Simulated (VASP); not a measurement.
# BePdO3 (Pm-3m) in VASP: notebook

BePdO3 is run at these levels: PBEsol; tasks: single point, relaxation of cell and atoms.

Everything below comes from runs of VASP 6.6.1. Logs are shortened: lines on timing, memory, paths and dates and some standing lists are left out, and cuts for length are marked.

**1. The cell of the first run**

Symmetry: Pm-3m, No. 221, cubic system. Conventional cell: a = 3.814 Å, b = 3.814 Å, c = 3.814 Å, α = 90.00°, β = 90.00°, γ = 90.00°. Within 3.6 Å of Be (site symmetry m-3m) lie 12 O at 2.70 Å and 8 Pd at 3.30 Å. Within 2.5 Å of Pd (site symmetry m-3m) lie 6 O at 1.91 Å. O (site symmetry 4/mmm) has 2 Pd at 1.91 Å within 2.5 Å.

**2. Single point, PBEsol**

Input file INCAR:

```
SYSTEM = BePdO3
ALGO = Normal
EDIFF = 1E-6
ENCUT = 520
GGA = PS
ISIF = 2
ISMEAR = 0
LASPH = .TRUE.
LCHARG = .FALSE.
LREAL = .FALSE.
LWAVE = .FALSE.
NBANDS = 23
NELM = 80
PREC = Accurate
SIGMA = 0.1
```

Input file KPOINTS:

```
k-points
0
G
  10 10 10
  0 0 0
```

Input file POSCAR:

```
BePdO3
1.0
    3.8139612073      0.0000000000      0.0000000000
    0.0000000000      3.8139612073      0.0000000000
    0.0000000000      0.0000000000      3.8139612073
Be Pd O
1 1 3
Direct
    0.0000000000      0.0000000000      0.0000000000
    0.5000000000      0.5000000000      0.5000000000
    0.0000000000      0.5000000000      0.5000000000
    0.5000000000      0.0000000000      0.5000000000
    0.5000000000      0.5000000000      0.0000000000
```

Potentials or basis: VASP PAW PBE potentials, release 64 (Be, Pd, O).

Started as:

```console
cat potpaw_PBE.64/Be/POTCAR potpaw_PBE.64/Pd/POTCAR potpaw_PBE.64/O/POTCAR > POTCAR
mpirun -np 1 vasp_std > vasp.out
```

OUTCAR:

```text
SYSTEM = BePdO3
   EDIFF = 1E-6
   ENCUT = 520
   GGA = PS
   ISIF = 2
   ISMEAR = 0
   LASPH = .TRUE.
   LREAL = .FALSE.
   NELM = 80
   PREC = Accurate

 ion  position               nearest neighbor table
   1  0.000  0.000  0.000-
   2  0.500  0.500  0.500-   3 1.91   4 1.91   5 1.91   5 1.91   4 1.91   3 1.91
   3  0.000  0.500  0.500-   2 1.91   2 1.91
   4  0.500  0.000  0.500-   2 1.91   2 1.91
   5  0.500  0.500  0.000-   2 1.91   2 1.91

  LATTYP: Found a simple cubic cell.
 ALAT       =     3.8139612073

  Lattice vectors:

 A1 = (   3.8139612073,   0.0000000000,   0.0000000000)
 A2 = (   0.0000000000,   3.8139612073,   0.0000000000)
 A3 = (   0.0000000000,   0.0000000000,   3.8139612073)

Analysis of symmetry for initial positions (statically):
=====================================================================
 Subroutine PRICEL returns:
 Original cell was already a primitive cell.

 Routine SETGRP: Setting up the symmetry group for a
 simple cubic supercell.

 Subroutine GETGRP returns: Found 48 space group operations
 (whereof 48 operations were pure point group operations)
 out of a pool of 48 trial point group operations.

The static configuration has the point symmetry O_h .

Analysis of symmetry for dynamics (positions and initial velocities):
=====================================================================
 Subroutine PRICEL returns:
 Original cell was already a primitive cell.

 Routine SETGRP: Setting up the symmetry group for a
 simple cubic supercell.

 Subroutine GETGRP returns: Found 48 space group operations
 (whereof 48 operations were pure point group operations)
 out of a pool of 48 trial point group operations.

The dynamic configuration has the point symmetry O_h .

 Subroutine INISYM returns: Found 48 space group operations
 (whereof 48 operations are pure point group operations),
 and found     1 'primitive' translations

----------------------------------------------------------------------------------------

                                     Primitive cell

  volume of cell :      55.4790

  direct lattice vectors                    reciprocal lattice vectors
     3.813961207  0.000000000  0.000000000     0.262194591  0.000000000  0.000000000
     0.000000000  3.813961207  0.000000000     0.000000000  0.262194591  0.000000000
     0.000000000  0.000000000  3.813961207     0.000000000  0.000000000  0.262194591

  length of vectors
     3.813961207  3.813961207  3.813961207     0.262194591  0.262194591  0.262194591

  position of ions in fractional coordinates (direct lattice)
     0.000000000  0.000000000  0.000000000
     0.500000000  0.500000000  0.500000000
     0.000000000  0.500000000  0.500000000
     0.500000000  0.000000000  0.500000000
     0.500000000  0.500000000  0.000000000

  ion indices of the primitive-cell ions
   primitive index   ion index
                 1           1
                 2           2
                 3           3
                 4           4
                 5           5

----------------------------------------------------------------------------------------

 KPOINTS: k-points

Automatic generation of k-mesh.
 Grid dimensions read from file:
 generate k-points for:   10   10   10

 Generating k-lattice:

  Cartesian coordinates                     Fractional coordinates (reciprocal lattice)
     0.026219459  0.000000000  0.000000000     0.100000000  0.000000000  0.000000000
     0.000000000  0.026219459  0.000000000     0.000000000  0.100000000  0.000000000
     0.000000000  0.000000000  0.026219459     0.000000000  0.000000000  0.100000000

  Length of vectors
     0.026219459  0.026219459  0.026219459

  Shift w.r.t. Gamma in fractional coordinates (k-lattice)
     0.000000000  0.000000000  0.000000000

 Subroutine IBZKPT returns following result:
 ===========================================

 Found     56 irreducible k-points:

 Following reciprocal coordinates:
            Coordinates               Weight
  0.000000  0.000000  0.000000      1.000000
  0.100000  0.000000  0.000000      6.000000
  0.200000  0.000000  0.000000      6.000000
  0.300000  0.000000  0.000000      6.000000
  0.400000  0.000000  0.000000      6.000000
  0.500000  0.000000  0.000000      3.000000
[... 16 lines left out ...]
  0.200000  0.100000  0.100000     24.000000
  0.300000  0.100000  0.100000     24.000000
 [... further k-points ...]
   k-points           NKPTS =     56   k-points in BZ     NKDIM =     56   number of bands    NBANDS=     23
   number of dos      NEDOS =    301   number of ions     NIONS =      5
   total plane-waves  NPLWV =  21952
   dimension x,y,z NGX =    28 NGY =   28 NGZ =   28
   dimension x,y,z NGXF=    56 NGYF=   56 NGZF=   56
   ions per type =               1   1   3
   NGX,Y,Z   is equivalent  to a cutoff of  12.20, 12.20, 12.20 a.u.
   NGXF,Y,Z  is equivalent  to a cutoff of  24.41, 24.41, 24.41 a.u.
 SYSTEM =  BePdO3
   PREC   = accura    normal or accurate (medium, high low for compatibility)
   ISTART =      0    job   : 0-new  1-cont  2-samecut
   ICHARG =      2    charge: 1-file 2-atom 10-const
   ISPIN  =      1    spin polarized calculation?
   LNONCOLLINEAR =      F non collinear calculations
   LSORBIT =      F    spin-orbit coupling
   LASPH  =      T    aspherical Exc in radial PAW
   ENCUT  =  520.0 eV  38.22 Ry    6.18 a.u.   7.09  7.09  7.09*2*pi/ulx,y,z
   NELM   =     80;   NELMIN=  2; NELMDL= -5     # of ELM steps
   EDIFF  = 0.1E-05   stopping-criterion for ELM
   LREAL  =      F    real-space projection
   EDIFFG = 0.1E-04   stopping-criterion for IOM
   NSW    =      0    number of steps for IOM
   IBRION =     -1    ionic relax: 0-MD 1-quasi-New 2-CG
   NFREE  =      0    steps in history (QN), initial steepest desc. (CG)
   ISIF   =      2    stress and relaxation
   ISYM   =      2    0-nonsym 1-usesym 2-fastsym
   POTIM  = 0.5000    time-step for ionic-motion
   TEBEG  =    0.0;   TEEND  =   0.0 temperature during run
   PSTRESS=    0.0 pullay stress
   NELECT =      30.0000    total number of electrons
   NUPDOWN=      -1.0000    fix difference up-down
   EMIN   =  10.00;   EMAX   =-10.00  energy-range for DOS
   EFERMI =   0.00;   METHOD = LEGACY
   ISMEAR =     0;   SIGMA  =   0.10  broadening in eV -4-tet -1-fermi 0-gaus
   EFERMI_NEDOS =   21; number of points for ismear=-14 and -15
   IALGO  =     38    algorithm
   IMIX   =      4    mixing-type and parameters
     AMIX     =   0.40;   BMIX     =  1.00
     AMIX_MAG =   1.60;   BMIX_MAG =  1.00
  volume/ion in A,a.u.               =      11.10        74.88
  Fermi-wavevector in a.u.,A,eV,Ry     =   1.333743  2.520410 24.203019  1.778872
  Thomas-Fermi vector in A             =   2.462578
   LORBIT       =      0    0 simple, 1 ext, 2 COOP (PROOUT), +10 PAW based schemes
   GGA     = PS    functional components
   LHFCALC =     F    Hartree Fock is set to
   AEXX    =    0.0000 exact exchange contribution
   IVDW    =     0    specifies the selected vdW correction
   LEPSILON=     F    determine dielectric tensor
   LRPA    =     F    only Hartree local field effects (RPA)
 non-spin polarized calculation
 Gauss-broadening in eV      SIGMA  =   0.10
  energy-cutoff  :      520.00
  volume of cell :       55.48
 maximum number of plane-waves:      1510
   NGX = 15   NGY = 15   NGZ = 15

 number of electron      29.9999985 magnetization

 Free energy of the ion-electron system (eV)
  ---------------------------------------------------
  ext. energy  EPLUGINS =         0.00000000
  ---------------------------------------------------
  free energy    TOTEN  =       -24.55046404 eV

  energy without entropy =      -24.52571426  energy(sigma->0) =      -24.53808915

 E-fermi :   4.2176     XC(G=0): -10.9852

 val. band max:        4.2147601433   @ k =   0.5000   0.4000   0.0000
 cond. band min:       4.2260847095   @ k =   0.5000   0.2000   0.1000
 fundamental gap:      0.0113245662
 Fermi energy:         4.2175846588

 k-point     1 :       0.0000    0.0000    0.0000
  band No.  band energies     occupation
      1     -14.6315      2.00000
      2     -13.4429      2.00000
      3     -13.4429      2.00000
      4      -0.4853      2.00000
      5      -0.4853      2.00000
      6      -0.4853      2.00000
[... 15 lines left out ...]
     22      14.6836      0.00000
     23      14.6836      0.00000

 k-point     2 :       0.1000    0.0000    0.0000
  band No.  band energies     occupation
      1     -14.5875      2.00000
      2     -13.4398      2.00000
      3     -13.4198      2.00000
      4      -0.8980      2.00000
      5      -0.5280      2.00000
      6      -0.5280      2.00000
[... 15 lines left out ...]
     22      14.8542      0.00000
     23      15.0905      0.00000

 k-point     3 :       0.2000    0.0000    0.0000
  band No.  band energies     occupation
      1     -14.4739      2.00000
      2     -13.4322      2.00000
      3     -13.3516      2.00000
      4      -1.8289      2.00000
      5      -0.6609      2.00000
      6      -0.6609      2.00000
[... 15 lines left out ...]
     22      15.3196      0.00000
     23      16.0143      0.00000
[... 495 lines left out ...]
 k-point    23 :       0.2000    0.1000    0.1000
  band No.  band energies     occupation
      1     -14.3797      2.00000
      2     -13.3963      2.00000
      3     -13.3384      2.00000
      4      -1.8419      2.00000
      5      -1.0312      2.00000
      6      -1.0032      2.00000
[... 15 lines left out ...]
     22      15.8483      0.00000
     23      16.3873      0.00000

 k-point    24 :       0.3000    0.1000    0.1000
  band No.  band energies     occupation
      1     -14.2408      2.00000
      2     -13.3865      2.00000
      3     -13.2342      2.00000
      4      -2.8002      2.00000
      5      -1.2245      2.00000
      6      -1.1057      2.00000
[... 15 lines left out ...]
     22      16.3702      0.00000
     23      17.1243      0.00000

 [... further k-points ...]

------------------------ aborting loop because EDIFF is reached ----------------------------------------

  FORCE on cell =-STRESS in cart. coord.  units (eV):
  Direction    XX          YY          ZZ          XY          YZ          ZX
  --------------------------------------------------------------------------------------
  -------------------------------------------------------------------------------------
  Total        0.0182591      0.0182591      0.0182591      0.0000000     -0.0000000     -0.0000000
  in kB        0.5273028      0.5273028      0.5273028      0.0000000     -0.0000000     -0.0000000
  external PRESSURE =       0.5273028 kB  Pullay stress =       0.0000000 kB

 VOLUME and BASIS-vectors are now :
 -----------------------------------------------------------------------------
  energy-cutoff  :      520.00
  volume of cell :       55.48
      direct lattice vectors                 reciprocal lattice vectors
     3.813961207  0.000000000  0.000000000     0.262194591  0.000000000  0.000000000
     0.000000000  3.813961207  0.000000000     0.000000000  0.262194591  0.000000000
     0.000000000  0.000000000  3.813961207     0.000000000  0.000000000  0.262194591

 POSITION                                       TOTAL-FORCE (eV/Angst)
 -----------------------------------------------------------------------------------
      0.00000      0.00000      0.00000         0.000000      0.000000      0.000000
      1.90698      1.90698      1.90698         0.000000      0.000000      0.000000
      0.00000      1.90698      1.90698         0.000000      0.000000      0.000000
      1.90698      0.00000      1.90698         0.000000      0.000000      0.000000
      1.90698      1.90698      0.00000         0.000000      0.000000      0.000000
 -----------------------------------------------------------------------------------
    total drift:                                0.000000      0.000000      0.000000

  FREE ENERGIE OF THE ION-ELECTRON SYSTEM (eV)
  ---------------------------------------------------
  free  energy   TOTEN  =       -24.5504640369 eV

  energy  without entropy=      -24.5257142568  energy(sigma->0) =      -24.53808915
```

Run time: 32 s. Hardware: 1 thread of AMD EPYC 9R14 (Zen 4), shared host; peak memory 0.17 GiB.

Results:

| Quantity | Value |
| --- | --- |
| Free energy | -24.5505 eV |
| Pressure | 0.1 GPa |
| Band gap on the k mesh | zero (bands 15 and 16 overlap by 1.44 eV) |

Caveat: the PAW data sets were made with another functional, which shifts forces and pressure a little.

[end of part 1 of 2]
